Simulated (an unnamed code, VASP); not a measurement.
# Cross-check of C ((11,0) graphene nanotube bundle) between VASP and the unnamed code

One calculation is typed for both programs; each brings its own data sets. How far apart do they land? Of the first pair: The structure shown is the start of the unnamed-code relaxation below; VASP solves that cell, so the two are compared at the walk's first step.

Calculated with the unnamed code; plane waves, with VASP 6.6.1 beside it; PBE with D3(BJ).

### Step 1. The starting structure

The cell holds 132 atoms: 132 C. Its edges and angles: a = 11.861 Å, b = 12.130 Å, c = 12.944 Å, α = 90.0°, β = 90.0°, γ = 119.3°. It derives from C (graphene). As first built, before any earlier steps moved the atoms or strained the cell (in the runner's words): graphene sheet (a = 2.46 A) rolled into an (11,0) tube of diameter 8.61 A, 3 periods, hexagonal bundle with 3.3 A between walls; minimised with a classical potential (cell length normal to the plane free). The structure's axis is c.

### Step 2. The unnamed code: relaxation, PBE with D3(BJ)

The unnamed code runs on its default PAW (the set named soft_2) files.

The two programs are compared at the cell with which this relaxation starts, whose forces are those of its first step.

The input, input.yaml:

```yaml
crystal:
  lattice:
    - [11.86054, 0.0, 0.0]
    - [-5.93026, 10.58172, 0.0]
    - [0.0, 0.0, 12.94373]
  atoms:
    - { symbol: C, position: [0.36518, 0.0, 0.12032] }
    - { symbol: C, position: [0.4104, 0.11693, 0.06489] }
    - { symbol: C, position: [0.42282, 0.22538, 0.12046] }
    - { symbol: C, position: [0.39968, 0.31552, 0.06482] }
    - { symbol: C, position: [0.4104, 0.11693, 0.28701] }
    - { symbol: C, position: [0.42282, 0.22538, 0.23145] }
    - { symbol: C, position: [0.34329, 0.37945, 0.1204] }
    - { symbol: C, position: [0.25946, 0.41351, 0.06489] }
    - { symbol: C, position: [0.39968, 0.31552, 0.28709] }
    - { symbol: C, position: [0.34329, 0.37945, 0.23151] }
    - { symbol: C, position: [0.15405, 0.41351, 0.12035] }
    - { symbol: C, position: [0.03616, 0.37945, 0.06484] }
    - { symbol: C, position: [0.25946, 0.41351, 0.28701] }
    - { symbol: C, position: [0.15405, 0.41351, 0.23156] }
    - { symbol: C, position: [0.91584, 0.31552, 0.12043] }
    - { symbol: C, position: [0.80257, 0.22538, 0.06478] }
    - { symbol: C, position: [0.03616, 0.37945, 0.28707] }
    - { symbol: C, position: [0.91584, 0.31552, 0.23148] }
    - { symbol: C, position: [0.70653, 0.11693, 0.12035] }
    - { symbol: C, position: [0.63482, 0.0, 0.06492] }
    - { symbol: C, position: [0.80257, 0.22538, 0.28713] }
    - { symbol: C, position: [0.70653, 0.11693, 0.23156] }
    - { symbol: C, position: [0.5896, 0.88307, 0.12035] }
    - { symbol: C, position: [0.57718, 0.77462, 0.06478] }
    - { symbol: C, position: [0.63482, 0.0, 0.28699] }
    - { symbol: C, position: [0.5896, 0.88307, 0.23156] }
    - { symbol: C, position: [0.60032, 0.68448, 0.12043] }
    - { symbol: C, position: [0.65671, 0.62055, 0.06484] }
    - { symbol: C, position: [0.57718, 0.77462, 0.28713] }
    - { symbol: C, position: [0.60032, 0.68448, 0.23148] }
[... 96 atom lines left out ...]
    - { symbol: C, position: [0.19743, 0.77462, 0.78713] }
    - { symbol: C, position: [0.29347, 0.88307, 0.73156] }
    - { symbol: C, position: [0.08416, 0.68448, 0.95376] }
    - { symbol: C, position: [0.19743, 0.77462, 0.89811] }
    - { symbol: C, position: [0.29347, 0.88307, 0.95368] }
    - { symbol: C, position: [0.36518, 0.0, 0.89825] }
kpoints:
  mp_grid: { grid: [1, 1, 1] }
hamiltonian:
  xc: pbe
  dispersion: d3bj
scf:
  occupations: { method: fermi_dirac, width: 0.025 }
output:
  forces: true
  eigenvalues: true
  stress: true
relax:
  f_tol: 0.05
  max_steps: 70
```

Started as:

```bash
> dft run input.yaml --threads 4 --pin off --max-ram 8192MiB --backend cpu --events-out ev --progress --plain --runs-dir out
```

Numbers of over 12 decimals in the logs are rounded to 6 here.

The log of the run:

```text
Warning: the atoms were moved onto the symmetric positions of the space group found under crystal.symmetry.tolerance 1.0e-5 (fractional; no operation is sought that the atoms, as they stand in a round, miss by more than twice it, and no atom is moved by as much as it), and the run uses the moved positions. Before a round's move an operation carried an atom to 1.51e-4 Å from where it should land, the largest such dist [...]
[...]
- { symbol: C, position: [0.593131, 0.884137, 0.231434] }
    - { symbol: C, position: [0.603940, 0.687405, 0.120553] }
    - { symbol: C, position: [0.659820, 0.624042, 0.064713] }
    - { symbol: C, position: [0.580993, 0.776721, 0.287262] }
    - { symbol: C, position: [0.603940, 0.687405, 0.231354] }
    - { symbol: C, position: [0.742944, 0.590354, 0.120479] }
    - { symbol: C, position: [0.847410, 0.590354, 0.064762] }
    - { symbol: C, position: [0.659820, 0.624042, 0.287194] }
    - { symbol: C, position: [0.742944, 0.590354, 0.231428] }
    - { symbol: C, position: [0.964222, 0.624042, 0.120528] }
    - { symbol: C, position: [0.083465, 0.687405, 0.064687] }
    - { symbol: C, position: [0.847410, 0.590354, 0.287146] }
    - { symbol: C, position: [0.964222, 0.624042, 0.231380] }
    - { symbol: C, position: [0.195728, 0.776721, 0.120595] }
    - { symbol: C, position: [0.291006, 0.884137, 0.064767] }
    - { symbol: C, position: [0.083465, 0.687405, 0.287220] }
    - { symbol: C, position: [0.195728, 0.776721, 0.231312] }
    - { symbol: C, position: [0.291006, 0.884137, 0.287140] }
    - { symbol: C, position: [0.362210, 3.220842781934477e-19, 0.231464] }
    - { symbol: C, position: [0.362210, 3.220842781934477e-19, 0.453777] }
    - { symbol: C, position: [0.406869, 0.115863, 0.398101] }
    - { symbol: C, position: [0.419007, 0.223279, 0.453928] }
    - { symbol: C, position: [0.396060, 0.312595, 0.398021] }
    - { symbol: C, position: [0.406869, 0.115863, 0.620473] }
[...]
- { symbol: C, position: [0.847410, 0.590354, 0.953812] }
    - { symbol: C, position: [0.964222, 0.624042, 0.898046] }
    - { symbol: C, position: [0.195728, 0.776721, 0.787262] }
    - { symbol: C, position: [0.291006, 0.884137, 0.731434] }
    - { symbol: C, position: [0.083465, 0.687405, 0.953886] }
    - { symbol: C, position: [0.195728, 0.776721, 0.897979] }
    - { symbol: C, position: [0.291006, 0.884137, 0.953807] }
    - { symbol: C, position: [0.362210, 3.220842781934477e-19, 0.898131] }
```

Elapsed: 49 s, on 4 threads of Arm Neoverse V1, shared host; peak memory 2 GiB.

### Step 3. VASP: single point, PBE with D3(BJ), start cell, pair 1

The same cell, functional, mesh and smearing now go to VASP, with its own data sets.

Lines of VASP's logs that name or quote its potential files are left out.

The input, INCAR:

```
SYSTEM = C
PREC = Accurate
ENCUT = 520
EDIFF = 1E-06
NELM = 120
ISMEAR = -1
SIGMA = 0.025
LREAL = Auto
ALGO = Normal
GGA = PE
IVDW = 12
NBANDS = 356
LORBIT = 11
LWAVE = .FALSE.
LCHARG = .FALSE.
ISIF = 2
LASPH = .TRUE.
GGA_COMPAT = .FALSE.
EFERMI = MIDGAP
```

The input, POSCAR:

```
C
1.0
   11.8605400000      0.0000000000      0.0000000000
   -5.9302600000     10.5817200000      0.0000000000
    0.0000000000      0.0000000000     12.9437300000
C
132
Direct
    0.3651773022      0.0000000000      0.1203208040
    0.4103956314      0.1169280608      0.0648962857
    0.4228186478      0.2253792389      0.1204598674
    0.3996774861      0.3155158141      0.0648190282
    0.4103956314      0.1169280608      0.2870115492
    0.4228186478      0.2253792389      0.2314479675
    0.3432911399      0.3794468196      0.1203980615
    0.2594566058      0.4135055549      0.0648962857
    0.3996774861      0.3155158141      0.2870888067
    0.3432911399      0.3794468196      0.2315097735
    0.1540482517      0.4135055549      0.1203439812
    0.0361550399      0.3794468196      0.0648422055
    0.2594566058      0.4135055549      0.2870115492
    0.1540482517      0.4135055549      0.2315638537
    0.9158344233      0.3155158141      0.1204289644
    0.8025652698      0.2253792389      0.0647803995
    0.0361550399      0.3794468196      0.2870656295
    0.9158344233      0.3155158141      0.2314788705
    0.7065288597      0.1169280608      0.1203439812
    0.6348193253      0.0000000000      0.0649194629
    0.8025652698      0.2253792389      0.2871274354
    0.7065288597      0.1169280608      0.2315638537
    0.5895966785      0.8830700491      0.1203439812
    0.5771820934      0.7746188710      0.0647803995
    0.6348193253      0.0000000000      0.2869883720
    0.5895966785      0.8830700491      0.2315638537
    0.6003232551      0.6844822959      0.1204289644
    0.6567096013      0.6205512903      0.0648422055
    0.5771820934      0.7746188710      0.2871274354
    0.6003232551      0.6844822959      0.2314788705
[... 96 atom lines left out ...]
    0.1974354714      0.7746188710      0.7871301395
    0.2934718815      0.8830700491      0.7315588320
    0.0841578866      0.6844822959      0.9537590787
    0.1974354714      0.7746188710      0.8981105137
    0.2934718815      0.8830700491      0.9536818212
    0.3651773022      0.0000000000      0.8982495772
```

The input, KPOINTS:

```
Automatic mesh
0
Gamma
1 1 1
0 0 0
```

The projector-augmented-wave data sets are C (PBE family, release 64).

Started as:

```bash
> export OMP_NUM_THREADS=3
> mpirun -np 1 vasp_gam
```

The log of the run:

```text
[banner, memory and clock lines left out]
running    1 mpi-ranks, on    1 nodes
[...]
Offloading initialized ...    1 GPUs detected
[...]
LDA part: xc-table for (Slater+PW92), standard interpolation
 POSCAR, INCAR and KPOINTS ok, starting setup
[...]
entering main loop
       N       E                     dE             d eps       ncg     rms          rms(c)
DAV:   1     0.461165878085E+04    0.46117E+04   -0.28627E+05   728   0.142E+03
DAV:   2    -0.723107729298E+03   -0.53348E+04   -0.50535E+04  1016   0.338E+02
DAV:   3    -0.125607082100E+04   -0.53296E+03   -0.52489E+03   840   0.110E+02
DAV:   4    -0.127362315155E+04   -0.17552E+02   -0.17473E+02   904   0.217E+01
[...]
DAV:  15    -0.120053718720E+04   -0.35643E-04   -0.19999E-05   784   0.787E-03    0.632E-03
DAV:  16    -0.120053718832E+04   -0.11239E-05   -0.45591E-06   696   0.354E-03    0.223E-03
DAV:  17    -0.120053718833E+04   -0.74360E-08   -0.68525E-07   592   0.187E-03
   1 F= -.12162628E+04 E0= -.12162628E+04  d E =-.411086E-06
```

From OUTCAR (step 3):

```text
  FREE ENERGIE OF THE ION-ELECTRON SYSTEM (eV)
  ---------------------------------------------------
  free  energy   TOTEN  =     -1216.2628232856 eV

  energy  without entropy=    -1216.2628228746  energy(sigma->0) =    -1216.26282308
```

The run ends at a pressure of -5.60 GPa, with forces up to 0.15 eV/Å.

### Step 4. Comparison

Known differences besides the potentials themselves: the unnamed code takes its cutoff from its data sets, VASP runs at 520 eV. Total energies have different zeros and are not compared.

Forces on 10 of the 132 atoms, those with the largest forces and the largest differences (eV/Å; atoms numbered as in POSCAR):

```
atom         unnamed x, y, z            VASP x, y, z
  C3   -0.136, -0.082, 0.028   -0.128, -0.076, 0.023
  C6  -0.136, -0.082, -0.028  -0.128, -0.076, -0.024
 C16   0.136, -0.082, -0.028   0.128, -0.076, -0.023
 C21    0.136, -0.082, 0.028    0.128, -0.076, 0.020
 C24    0.136, 0.082, -0.028    0.128, 0.076, -0.023
 C29     0.136, 0.082, 0.028     0.128, 0.076, 0.020
 C42   -0.136, 0.082, -0.028   -0.128, 0.076, -0.024
 C51   -0.063, -0.133, 0.016   -0.055, -0.124, 0.008
C100   0.063, -0.133, -0.016   0.055, -0.124, -0.008
C116    0.063, 0.133, -0.016    0.055, 0.124, -0.008
```

The forces differ by 7.0 meV/Å r.m.s., which is 8.6 % of the r.m.s. force of 0.081 eV/Å (both taken over all components). Where the cell holds vacuum, a pressure given here is an average over it and none of the material.

### Step 5. The unnamed code: relaxation, PBE with D3(BJ)

This run makes the geometry at which the two programs are then compared.

The structure compared here is the end of the unnamed-code relaxation.

This is the run of step 2 again, met here at its other cell.

### Step 6. VASP: single point, PBE with D3(BJ), relaxed atoms in a fixed cell, pair 2

The same cell, functional, mesh and smearing now go to VASP, with its own data sets.

Edit INCAR of step 3 so:

```diff
@@ -2,3 +2,3 @@
 PREC = Accurate
-ENCUT = 520
+ENCUT = 600
 EDIFF = 1E-06
```

The input, POSCAR:

```
C
1.0
   11.8605400000     -0.0000060000      0.0000000000
   -5.9302650000     10.5817230000      0.0000000000
    0.0000000000      0.0000000000     12.9437300000
C
132
Direct
    0.3622100000      0.0000000000      0.1204400000
    0.4068700000      0.1158600000      0.0647700000
    0.4190100000      0.2232800000      0.1206000000
    0.3960600000      0.3125900000      0.0646900000
    0.4068700000      0.1158600000      0.2871400000
    0.4190100000      0.2232800000      0.2313100000
    0.3401800000      0.3759600000      0.1205300000
    0.2570600000      0.4096500000      0.0647600000
    0.3960600000      0.3125900000      0.2872200000
    0.3401800000      0.3759600000      0.2313800000
    0.1525900000      0.4096500000      0.1204800000
    0.0357800000      0.3759600000      0.0647100000
    0.2570600000      0.4096500000      0.2871500000
    0.1525900000      0.4096500000      0.2314300000
    0.9165400000      0.3125900000      0.1205500000
    0.8042700000      0.2232800000      0.0646500000
    0.0357800000      0.3759600000      0.2871900000
    0.9165400000      0.3125900000      0.2313500000
    0.7089900000      0.1158600000      0.1204700000
    0.6377900000      0.0000000000      0.0648000000
    0.8042700000      0.2232800000      0.2872600000
    0.7089900000      0.1158600000      0.2314300000
    0.5931300000      0.8841400000      0.1204700000
    0.5809900000      0.7767200000      0.0646500000
    0.6377900000      0.0000000000      0.2871100000
    0.5931300000      0.8841400000      0.2314300000
    0.6039400000      0.6874100000      0.1205500000
    0.6598200000      0.6240400000      0.0647100000
    0.5809900000      0.7767200000      0.2872600000
    0.6039400000      0.6874100000      0.2313500000
[... 96 atom lines left out ...]
    0.1957300000      0.7767200000      0.7872600000
    0.2910100000      0.8841400000      0.7314300000
    0.0834600000      0.6874100000      0.9538900000
    0.1957300000      0.7767200000      0.8979800000
    0.2910100000      0.8841400000      0.9538100000
    0.3622100000      0.0000000000      0.8981300000
```

KPOINTS is that of step 3.

The log of the run:

```text
[... set-up lines as in an earlier step ...]
 entering main loop
       N       E                     dE             d eps       ncg     rms          rms(c)
DAV:   1     0.494473182948E+04    0.49447E+04   -0.30959E+05   728   0.159E+03
DAV:   2    -0.689293330679E+03   -0.56340E+04   -0.53399E+04  1024   0.353E+02
DAV:   3    -0.125916381091E+04   -0.56987E+03   -0.56144E+03   856   0.115E+02
DAV:   4    -0.127763459236E+04   -0.18471E+02   -0.18397E+02   880   0.224E+01
[...]
DAV:  15    -0.120137246605E+04   -0.13140E-04   -0.25830E-05   760   0.851E-03    0.604E-03
DAV:  16    -0.120137247008E+04   -0.40239E-05   -0.40442E-06   712   0.354E-03    0.223E-03
DAV:  17    -0.120137247087E+04   -0.78773E-06   -0.81039E-07   568   0.198E-03
   1 F= -.12169317E+04 E0= -.12169317E+04  d E =-.118107E-05
```

Parts of OUTCAR (step 6):

```text
  FREE ENERGIE OF THE ION-ELECTRON SYSTEM (eV)
  ---------------------------------------------------
  free  energy   TOTEN  =     -1216.9316872321 eV

  energy  without entropy=    -1216.9316860510  energy(sigma->0) =    -1216.93168664
```

The run ends at a pressure of -3.29 GPa, with forces up to 0.053 eV/Å.

### Step 7. Side by side

What differs besides the data sets and the points named for the pairs above, as far as they apply: the unnamed code takes its cutoff from its data sets, VASP runs at 600 eV. Total energies have different zeros and are not compared.

Compared:

```csv
quantity,unnamed code,VASP,difference
pressure (GPa),-3.30,-3.29,-0.01
gap on the k mesh (eV),0.723,0.722,+0.001
```

Forces on 10 of the 132 atoms, those with the largest forces and the largest differences (eV/Å; atoms numbered as in POSCAR):

```csv
atom,"unnamed code x, y, z","VASP x, y, z"
C3,"-0.030, -0.017, -0.046","-0.020, -0.013, -0.047"
C6,"-0.030, -0.017, 0.046","-0.020, -0.013, 0.047"
C16,"0.030, -0.017, 0.046","0.021, -0.011, 0.039"
C21,"0.030, -0.017, -0.046","0.021, -0.012, -0.043"
C24,"0.030, 0.017, 0.046","0.020, 0.013, 0.039"
C29,"0.030, 0.017, -0.046","0.020, 0.013, -0.043"
C42,"-0.030, 0.017, 0.046","-0.021, 0.012, 0.047"
C55,"0.005, -0.031, -0.035","0.005, -0.019, -0.030"
C76,"-0.005, 0.031, 0.035","-0.005, 0.020, 0.029"
C102,"0.005, -0.031, 0.035","0.005, -0.020, 0.029"
```

The forces differ by 6.2 meV/Å r.m.s., which is 26.5 % of the r.m.s. force of 0.024 eV/Å (both taken over all components). A gap on the mesh is an upper bound, since the band edges may lie between its points. Where the cell holds vacuum, a pressure given here is an average over it and none of the material.

### Step 8. Outcome

```
r.m.s. force difference (single point, PBE with D3(BJ), start cell, pair 1)                            : 7.0 meV/Å
difference in gap on the k mesh (single point, PBE with D3(BJ), relaxed atoms in a fixed cell, pair 2) : 7.0e-4 eV
r.m.s. force difference (single point, PBE with D3(BJ), relaxed atoms in a fixed cell, pair 2)         : 6.2 meV/Å
```

In words: The r.m.s. force difference is 7.0 meV/Å (single point, PBE with D3(BJ), start cell, pair 1), within the 12 meV/Å picked in this series as the mark of a large difference. Such differences can come from data sets, numerical settings and the points named under the comparisons, not from the functional's error against experiment.

[Lines on the potential files, build, host, timing and source positions are cut from VASP's logs without a mark.]

[Logs are printed without paths, hosts, clocks, repeated set-up lines and the standing remarks that a program may print on its own settings, such as how far it seeks lower states.]

[Hosts, paths, dates, database ids (printed as entryN), source tags and the programs' standing remarks are cut or masked in the printed files.]

[VASP runs that did not converge can be left out without a line of their own.]
